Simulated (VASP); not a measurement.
VASP runs on CaSnF₆ (space group Fm-3m) share one base input (PBEsol GGA, plane waves, VASP's PBE PAW potentials (set 64)) and change the settings named in each case.

### POSCAR
```
CaSnF6
5.9664610
  0.0000000000   0.7071067757   0.7071067757
  0.7071067757   0.0000000000   0.7071067757
  0.7071067757   0.7071067757   0.0000000000
Ca Sn F
1 1 6
Cart
  0.0000000000   0.0000000000   0.0000000000
  0.7071067757   0.7071067757   0.7071067757
  0.7071067757   0.7071067757   1.0379478939
  0.7071067757   0.7071067757   0.3762656575
  1.0379478939   0.7071067757   0.7071067757
  0.3762656575   0.7071067757   0.7071067757
  0.7071067757   1.0379478939   0.7071067757
  0.7071067757   0.3762656575   0.7071067757
```

### KPOINTS
```
Automatic mesh
0
Gamma
5 5 5
0 0 0
```

INCAR:
```
ALGO=Normal
EDIFF=1E-6
ENCUT=400
GGA=PS
ISIF=2
ISMEAR=-1
LASPH=.TRUE.
LCHARG=.FALSE.
LMAXMIX=4
LREAL=.FALSE.
LWAVE=.FALSE.
NELM=100
PREC=Accurate
SIGMA=0.05
SYSTEM=CaSnF6
```

POTCAR, in this order: Ca_sv Sn_d F (PBE.64 set). Program: vasp_std.

```tsv
change	E(σ→0) (eV/atom)	pressure (GPa)	largest force (eV/Å)
base run	-5.3385	-6.84	0.142
GGA removed, POTCAR Ca_sv Sn_d F (LDA.64 set)	-5.6434	-9.47	0.024
GGA_COMPAT = .FALSE., LNONCOLLINEAR = .TRUE., LSORBIT = .TRUE., MAGMOM = 0.0 0.0 0.0 0.0 0.0 0.0 0.0 0.0 0.0 0.0 0.0 0.0 0.0 0.0 0.0 0.0 0.0 0.0 0.0 0.0 0.0 0.0 0.0 0.0, program vasp_ncl	-5.3434	-6.84	(withheld)
KPOINTS 4×4×4 Γ-centred mesh	-5.3378	-6.87	0.143
```

Problem. Fill in the missing entries.

Solution. 
- GGA_COMPAT = .FALSE., LNONCOLLINEAR = .TRUE., LSORBIT = .TRUE., MAGMOM = 0.0 0.0 0.0 0.0 0.0 0.0 0.0 0.0 0.0 0.0 0.0 0.0 0.0 0.0 0.0 0.0 0.0 0.0 0.0 0.0 0.0 0.0 0.0 0.0, program vasp_ncl, largest force (eV/Å): 0.139

Energies of different potentials or functionals have different zeros.  Unless said otherwise, spin-orbit coupling is left out, though it shifts the bands of the heavy elements here. At 400 eV the pressure can carry a Pulay error.

Left out are runs that ran out of time, are held back, or changed the cell or the kind of run, fixed moments of cells without a moment, rows past the twelfth, gaps on odd meshes, pressures of charged cells and columns that move by less than the noise.

The structure comes from a computed database's CaSnF6 entry; how it stands against other phases isn't given here. The cell was not relaxed at this level, forces remain on its atoms.
